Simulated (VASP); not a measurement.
Calculation: PBE GGA, VASP's PBE PAW potentials (set 64) (plane waves; VASP 6.6.1).

A VASP calculation is set up with these files.

**KPOINTS**
```
Automatic mesh
0
Gamma
7 3 1
0 0 0
```

INCAR:
```
ALGO = Normal
DIPOL = 0.5 0.5 0.5
EDIFF = 1E-5
EDIFFG = -0.03
ENCUT = 450
GGA = PE
IBRION = 2
IDIPOL = 3
ISIF = 2
ISMEAR = 0
LASPH = T
LCHARG = F
LDIPOL = T
LMAXMIX = 4
LREAL = Auto
LWAVE = T
NELM = 100
NELMIN = 4
NSW = 120
PREC = Normal
SIGMA = 0.05
SYSTEM = TiO2(110) slab
```

POSCAR:
```
TiO2(110) slab
1.0
  2.9698415517   0.0000000000   0.0000000000
  0.0000000000   6.5701525912   0.0000000000
  0.0000000000   0.0000000000  31.6077342238
O Ti
20 10
Cart
  0.0000000000   3.2850762956   8.0056421194
  0.0000000000   0.0000000000  11.2459570055
  1.4849207759   5.3442893395   9.1004583292
  1.4849207759   1.2258632517   9.1004583292
  0.0000000000   3.2850762956  10.5626573342
  0.0000000000   3.2850762956  14.5274199779
  1.4849207759   1.9676951835  12.5328260850
  1.4849207759   4.6024574077  12.5328260850
  0.0000000000   0.0000000000  13.8059320286
  0.0000000000   0.0000000000  17.8018021952
  1.4849207759   5.3075649157  15.8038671119
  1.4849207759   1.2625876755  15.8038671119
  0.0000000000   3.2850762956  17.0803142459
  0.0000000000   3.2850762956  21.0450768896
  1.4849207759   1.9676951835  19.0749081388
  1.4849207759   4.6024574077  19.0749081388
  0.0000000000   0.0000000000  20.3617772183
  1.4849207759   5.3442893395  22.5072758946
  1.4849207759   1.2258632517  22.5072758946
  0.0000000000   3.2850762956  23.6020921044
  0.0000000000   0.0000000000   9.4262475145
  1.4849207759   3.2850762956   9.0794697949
  0.0000000000   3.2850762956  12.4315601925
  1.4849207759   0.0000000000  12.6132420747
  0.0000000000   0.0000000000  15.8038671119
  1.4849207759   3.2850762956  15.8038671119
  0.0000000000   3.2850762956  19.1761740313
  1.4849207759   0.0000000000  18.9944921491
  0.0000000000   0.0000000000  22.1814867093
  1.4849207759   3.2850762956  22.5282644289
```

POTCAR, in this order: O Ti_sv (PBE.64 set). Program: vasp_std.

Output

File OSZICAR:
```
...
DAV:   5    -0.267175233453E+03    0.19599E-05   -0.13042E-04  3048   0.431E-02    0.139E-02
DAV:   6    -0.267175234807E+03   -0.13537E-05   -0.18508E-05  1832   0.173E-02
  10 F= -.26717523E+03 E0= -.26717523E+03  d E =-.144564E-02
       N       E                     dE             d eps       ncg     rms          rms(c)
DAV:   1    -0.267170187449E+03    0.50460E-02   -0.81364E-01  2544   0.438E+00    0.187E-01
DAV:   2    -0.267176169221E+03   -0.59818E-02   -0.68762E-02  2392   0.822E-01    0.127E-01
DAV:   3    -0.267176383680E+03   -0.21446E-03   -0.39269E-03  3504   0.193E-01    0.713E-02
DAV:   4    -0.267176357597E+03    0.26084E-04   -0.32093E-04  3224   0.870E-02    0.397E-02
DAV:   5    -0.267176356575E+03    0.10220E-05   -0.16013E-04  3096   0.485E-02    0.150E-02
DAV:   6    -0.267176359105E+03   -0.25302E-05   -0.24798E-05  2040   0.191E-02
  11 F= -.26717636E+03 E0= -.26717636E+03  d E =-.256993E-02
       N       E                     dE             d eps       ncg     rms          rms(c)
DAV:   1    -0.267152271846E+03    0.24085E-01   -0.32565E+00  2544   0.877E+00    0.374E-01
DAV:   2    -0.267176308339E+03   -0.24036E-01   -0.27596E-01  2392   0.164E+00    0.255E-01
DAV:   3    -0.267177155047E+03   -0.84671E-03   -0.15779E-02  3504   0.388E-01    0.143E-01
DAV:   4    -0.267177039881E+03    0.11517E-03   -0.13418E-03  3328   0.175E-01    0.806E-02
DAV:   5    -0.267177028662E+03    0.11219E-04   -0.65966E-04  3304   0.963E-02    0.313E-02
DAV:   6    -0.267177038660E+03   -0.99973E-05   -0.11291E-04  3040   0.373E-02    0.134E-02
DAV:   7    -0.267177040393E+03   -0.17334E-05   -0.22097E-05  1872   0.196E-02
  12 F= -.26717704E+03 E0= -.26717704E+03  d E =-.325122E-02
       N       E                     dE             d eps       ncg     rms          rms(c)
DAV:   1    -0.267172730854E+03    0.43078E-02   -0.76724E-01  2528   0.427E+00    0.172E-01
DAV:   2    -0.267178240459E+03   -0.55096E-02   -0.62080E-02  2416   0.812E-01    0.985E-02
DAV:   3    -0.267178434374E+03   -0.19392E-03   -0.34596E-03  3320   0.184E-01    0.590E-02
DAV:   4    -0.267178418385E+03    0.15989E-04   -0.41660E-04  3144   0.810E-02    0.395E-02
DAV:   5    -0.267178407228E+03    0.11157E-04   -0.13765E-04  3112   0.394E-02    0.160E-02
DAV:   6    -0.267178408646E+03   -0.14178E-05   -0.23297E-05  1832   0.185E-02
  13 F= -.26717841E+03 E0= -.26717841E+03  d E =-.136825E-02
       N       E                     dE             d eps       ncg     rms          rms(c)
DAV:   1    -0.267130167504E+03    0.48240E-01   -0.69012E+00  2528   0.128E+01    0.514E-01
DAV:   2    -0.267179751986E+03   -0.49584E-01   -0.55835E-01  2408   0.244E+00    0.296E-01
DAV:   3    -0.267181413518E+03   -0.16615E-02   -0.31202E-02  3336   0.561E-01    0.178E-01
DAV:   4    -0.267181244386E+03    0.16913E-03   -0.37559E-03  3360   0.240E-01    0.119E-01
DAV:   5    -0.267181133173E+03    0.11121E-03   -0.12434E-03  3200   0.118E-01    0.499E-02
DAV:   6    -0.267181133274E+03   -0.10149E-06   -0.23298E-04  2944   0.587E-02    0.142E-02
DAV:   7    -0.267181135926E+03   -0.26515E-05   -0.47329E-05  2336   0.263E-02
  14 F= -.26718114E+03 E0= -.26718114E+03  d E =-.409553E-02
       N       E                     dE             d eps       ncg     rms          rms(c)
DAV:   1    -0.266976288834E+03    0.20484E+00   -0.27598E+01  2544   0.255E+01    0.103E+00
DAV:   2    -0.267175214902E+03   -0.19893E+00   -0.22394E+00  2416   0.487E+00    0.599E-01
DAV:   3    -0.267181296851E+03   -0.60819E-02   -0.12461E-01  3304   0.115E+00    0.359E-01
DAV:   4    -0.267180593688E+03    0.70316E-03   -0.14596E-02  3360   0.468E-01    0.237E-01
DAV:   5    -0.267180146054E+03    0.44763E-03   -0.49771E-03  3184   0.243E-01    0.106E-01
DAV:   6    -0.267180111460E+03    0.34595E-04   -0.98306E-04  3200   0.126E-01    0.294E-02
DAV:   7    -0.267180120978E+03   -0.95186E-05   -0.22477E-04  3024   0.533E-02    0.193E-02
DAV:   8    -0.267180122976E+03   -0.19979E-05   -0.17306E-05  1952   0.217E-02
  15 F= -.26718012E+03 E0= -.26718012E+03  d E =-.308258E-02
       N       E                     dE             d eps       ncg     rms          rms(c)
DAV:   1    -0.267106682356E+03    0.73439E-01   -0.10218E+01  2536   0.155E+01    0.620E-01
DAV:   2    -0.267179495997E+03   -0.72814E-01   -0.81909E-01  2400   0.295E+00    0.361E-01
DAV:   3    -0.267182215003E+03   -0.27190E-02   -0.45741E-02  3352   0.663E-01    0.212E-01
DAV:   4    -0.267181950907E+03    0.26410E-03   -0.54451E-03  3224   0.292E-01    0.147E-01
DAV:   5    -0.267181781633E+03    0.16927E-03   -0.17928E-03  3232   0.137E-01    0.582E-02
DAV:   6    -0.267181797615E+03   -0.15982E-04   -0.34810E-04  2912   0.623E-02    0.220E-02
DAV:   7    -0.267181803483E+03   -0.58685E-05   -0.99059E-05  2944   0.332E-02
  16 F= -.26718180E+03 E0= -.26718180E+03  d E =-.476309E-02
       N       E                     dE             d eps       ncg     rms          rms(c)
DAV:   1    -0.267181389981E+03    0.40763E-03   -0.41567E-01  2456   0.249E+00    0.974E-02
DAV:   2    -0.267182920009E+03   -0.15300E-02   -0.16916E-02  2504   0.433E-01    0.753E-02
DAV:   3    -0.267182940387E+03   -0.20378E-04   -0.91359E-04  3376   0.952E-02    0.471E-02
DAV:   4    -0.267182911507E+03    0.28880E-04   -0.13976E-04  2984   0.544E-02    0.289E-02
DAV:   5    -0.267182904790E+03    0.67167E-05   -0.73684E-05  2752   0.366E-02
  17 F= -.26718290E+03 E0= -.26718290E+03  d E =-.110131E-02
       N       E                     dE             d eps       ncg     rms          rms(c)
DAV:   1    -0.267182756680E+03    0.15483E-03   -0.12572E-01  2480   0.137E+00    0.556E-02
DAV:   2    -0.267183217855E+03   -0.46118E-03   -0.51203E-03  2512   0.238E-01    0.412E-02
DAV:   3    -0.267183223919E+03   -0.60638E-05   -0.27013E-04  3328   0.521E-02    0.256E-02
DAV:   4    -0.267183215502E+03    0.84166E-05   -0.40645E-05  2384   0.301E-02
  18 F= -.26718322E+03 E0= -.26718322E+03  d E =-.141202E-02
       N       E                     dE             d eps       ncg     rms          rms(c)
DAV:   1    -0.267181396701E+03    0.18272E-02   -0.49963E-01  2480   0.273E+00    0.109E-01
DAV:   2    -0.267183217392E+03   -0.18207E-02   -0.20234E-02  2528   0.473E-01    0.824E-02
DAV:   3    -0.267183241829E+03   -0.24436E-04   -0.10842E-03  3376   0.103E-01    0.515E-02
DAV:   4    -0.267183207891E+03    0.33938E-04   -0.17302E-04  3032   0.590E-02    0.313E-02
DAV:   5    -0.267183199423E+03    0.84682E-05   -0.85285E-05  2864   0.394E-02
  19 F= -.26718320E+03 E0= -.26718320E+03  d E =-.139594E-02
       N       E                     dE             d eps       ncg     rms          rms(c)
DAV:   1    -0.267182689368E+03    0.51852E-03   -0.17110E-01  2480   0.160E+00    0.615E-02
DAV:   2    -0.267183320391E+03   -0.63102E-03   -0.69886E-03  2496   0.279E-01    0.483E-02
DAV:   3    -0.267183329711E+03   -0.93202E-05   -0.37197E-04  3336   0.604E-02    0.302E-02
DAV:   4    -0.267183317466E+03    0.12246E-04   -0.51691E-05  2480   0.337E-02    0.183E-02
DAV:   5    -0.267183314710E+03    0.27553E-05   -0.24103E-05  1944   0.237E-02
  20 F= -.26718331E+03 E0= -.26718331E+03  d E =-.151123E-02
       N       E                     dE             d eps       ncg     rms          rms(c)
DAV:   1    -0.267183185934E+03    0.13153E-03   -0.15752E-01  2496   0.152E+00    0.627E-02
DAV:   2    -0.267183738062E+03   -0.55213E-03   -0.63052E-03  2680   0.268E-01    0.578E-02
DAV:   3    -0.267183749657E+03   -0.11596E-04   -0.38488E-04  3176   0.615E-02    0.389E-02
DAV:   4    -0.267183739220E+03    0.10438E-04   -0.73008E-05  2720   0.350E-02    0.270E-02
DAV:   5    -0.267183730847E+03    0.83728E-05   -0.38684E-05  2152   0.281E-02
  21 F= -.26718373E+03 E0= -.26718373E+03  d E =-.416137E-03
```

**OUTCAR**
```
------------------------ aborting loop because EDIFF is reached ----------------------------------------
  FORCE on cell =-STRESS in cart. coord.  units (eV):
  Direction    XX          YY          ZZ          XY          YZ          ZX
  --------------------------------------------------------------------------------------
  Total       -6.2600896     -5.2093598     -3.8428237      0.0000000      0.0000000      0.0000000
  in kB      -16.2625645    -13.5329612     -9.9829511      0.0000000      0.0000000      0.0000000
  external PRESSURE =     -13.2594922 kB  Pullay stress =       0.0000000 kB
  volume of cell :      616.74
      direct lattice vectors                 reciprocal lattice vectors
     2.969841552  0.000000000  0.000000000     0.336718300  0.000000000  0.000000000
     0.000000000  6.570152591  0.000000000     0.000000000  0.152203467  0.000000000
     0.000000000  0.000000000 31.607734224     0.000000000  0.000000000  0.031637826
 POSITION                                       TOTAL-FORCE (eV/Angst)
 -----------------------------------------------------------------------------------
      0.00000      3.28508      7.93645        -0.000000     -0.000000      0.022471
      0.00000      0.00000     11.20630        -0.000000     -0.000000     -0.008536
      1.48492      5.34177      9.05238         0.000000     -0.003134     -0.002321
      1.48492      1.22839      9.05238        -0.000000      0.003134     -0.002321
      0.00000      3.28508     10.51099        -0.000000     -0.000000     -0.008068
      0.00000      3.28508     14.51943        -0.000000      0.000000     -0.005222
      1.48492      1.97232     12.49939        -0.000000     -0.008843     -0.016249
      1.48492      4.59783     12.49939        -0.000000      0.008843     -0.016249
      0.00000      0.00000     13.78124        -0.000000     -0.000000      0.001579
      0.00000      0.00000     17.82649        -0.000000     -0.000000     -0.001579
      1.48492      5.31486     15.80387         0.000000     -0.003207      0.000000
      1.48492      1.25529     15.80387        -0.000000      0.003207      0.000000
      0.00000      3.28508     17.08830         0.000000     -0.000000      0.005222
      0.00000      3.28508     21.09675        -0.000000     -0.000000      0.008068
      1.48492      1.97232     19.10835        -0.000000     -0.008843      0.016249
      1.48492      4.59783     19.10835        -0.000000      0.008843      0.016249
      0.00000      0.00000     20.40144        -0.000000     -0.000000      0.008536
      1.48492      5.34177     22.55535         0.000000     -0.003134      0.002321
      1.48492      1.22839     22.55535        -0.000000      0.003134      0.002321
      0.00000      3.28508     23.67129        -0.000000     -0.000000     -0.022471
      0.00000      0.00000      9.38386        -0.000000     -0.000000      0.008030
      1.48492      3.28508      9.01155        -0.000000     -0.000000      0.021081
      0.00000      3.28508     12.38506        -0.000000     -0.000000      0.013479
      1.48492      0.00000     12.58597        -0.000000      0.000000     -0.015272
      0.00000      0.00000     15.80387        -0.000000     -0.000000      0.000000
      1.48492      3.28508     15.80387        -0.000000     -0.000000      0.000000
      0.00000      3.28508     19.22267        -0.000000     -0.000000     -0.013479
      1.48492      0.00000     19.02177        -0.000000      0.000000      0.015272
      0.00000      0.00000     22.22387         0.000000     -0.000000     -0.008030
      1.48492      3.28508     22.59618        -0.000000     -0.000000     -0.021081
 -----------------------------------------------------------------------------------
    total drift:                                0.000000      0.000000      0.000000
  FREE ENERGIE OF THE ION-ELECTRON SYSTEM (eV)
  ---------------------------------------------------
  free  energy   TOTEN  =      -267.1837308470 eV

  energy  without entropy=     -267.1837308470  energy(sigma->0) =     -267.18373085

 reached required accuracy - stopping structural energy minimisation
```
(Selected blocks of OUTCAR.)

CONTCAR:
```
TiO2(110) slab
   1.00000000000000
     2.9698415517000001    0.0000000000000000    0.0000000000000000
     0.0000000000000000    6.5701525912000003    0.0000000000000000
     0.0000000000000000    0.0000000000000000   31.6077342238000014
  O               Ti
    20    10
Direct
     0.0000000000000000    0.5000000000000000    0.2510919406750509
     0.0000000000000000    0.0000000000000000    0.3545428588259213
     0.5000000000000000    0.8130351581882574    0.2863977783319264
     0.5000000000000000    0.1869648418117426    0.2863977783319264
     0.0000000000000000    0.5000000000000000    0.3325447796225904
     0.0000000000000000    0.5000000000000000    0.4593632557515437
     0.5000000000000000    0.3001940927589204    0.3954533982630924
     0.5000000000000000    0.6998059072410795    0.3954533982630924
     0.0000000000000000    0.0000000000000000    0.4360085403537047
     0.0000000000000000    0.0000000000000000    0.5639914596462953
     0.5000000000000000    0.8089407196416231    0.5000000000000000
     0.5000000000000000    0.1910592803583768    0.5000000000000000
     0.0000000000000000    0.5000000000000000    0.5406367442484563
     0.0000000000000000    0.5000000000000000    0.6674552203774095
     0.5000000000000000    0.3001940927589204    0.6045466017369076
     0.5000000000000000    0.6998059072410795    0.6045466017369076
     0.0000000000000000    0.0000000000000000    0.6454571411740786
     0.5000000000000000    0.8130351581882574    0.7136022216680735
     0.5000000000000000    0.1869648418117426    0.7136022216680735
     0.0000000000000000    0.5000000000000000    0.7489080593249491
     0.0000000000000000    0.0000000000000000    0.2968849379891326
     0.5000000000000000    0.5000000000000000    0.2851059309000636
     0.0000000000000000    0.5000000000000000    0.3918364521573569
     0.5000000000000000    0.0000000000000000    0.3981926522066958
     0.0000000000000000    0.0000000000000000    0.5000000000000000
     0.5000000000000000    0.5000000000000000    0.5000000000000000
     0.0000000000000000    0.5000000000000000    0.6081635478426435
     0.5000000000000000    0.0000000000000000    0.6018073477933042
     0.0000000000000000    0.0000000000000000    0.7031150620108672
     0.5000000000000000    0.5000000000000000    0.7148940690999365
```

At this cut-off the stress carries a Pulay error, which pulls relaxed volumes low.

The cell is a thin slab with vacuum, built from TiO2 (rutile): (110) face.
